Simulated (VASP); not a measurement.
VASP runs on MgTe (wurtzite) share one base input (PBE GGA, plane waves, VASP's PBE PAW potentials (set 64)) and change the settings named in each case.

KPOINTS:
```
kpoints
0
G
 5 5 3
```

### INCAR
```
! general
SYSTEM   =  MgTe
PREC     =  Accurate
ENCUT    =  400
LREAL    =  F
LASPH    =  T

! electronic loop
EDIFF    =  1E-6
NELM     =  100
ALGO     =  Normal
LMAXMIX  =  4

! smearing
ISMEAR   =  0
SIGMA    =  0.05

! functional
GGA      =  PE

! ions
ISIF     =  2

! output
LWAVE    =  F
LCHARG   =  F
```

POSCAR:
```
MgTe
1
    2.3205000000    -4.0192240000     0.0000000000
    2.3205000000     4.0192240000     0.0000000000
    0.0000000000     0.0000000000     7.5378000000
Mg Te
2 2
Direct
  0.6666670000   0.3333330000   0.5000000000
  0.3333330000   0.6666670000   0.0000000000
  0.6666670000   0.3333330000   0.8760000000
  0.3333330000   0.6666670000   0.3760000000
```

POTCAR, in this order: Mg Te (PBE.64 set). Program: vasp_std.

| change | E(σ→0) (eV/atom) | pressure (GPa) | electronic steps |
|---|---|---|---|
| base run | -3.1998 | -0.63 | 13 |
| EDIFF = 1E-2 | -3.1996 | -0.56 | 8 |
| EDIFF = 1E-3 | -3.1997 | -0.62 | 9 |
| EDIFF = 1E-4 | -3.1997 | -0.63 | 9 |
| EDIFF = 1E-5 | -3.1998 | -0.63 | 11 |
| EDIFF = 1E-8 | -3.1998 | -0.63 | 16 |

The compound is MgTe in the wurtzite structure. The cell was not relaxed at this level.
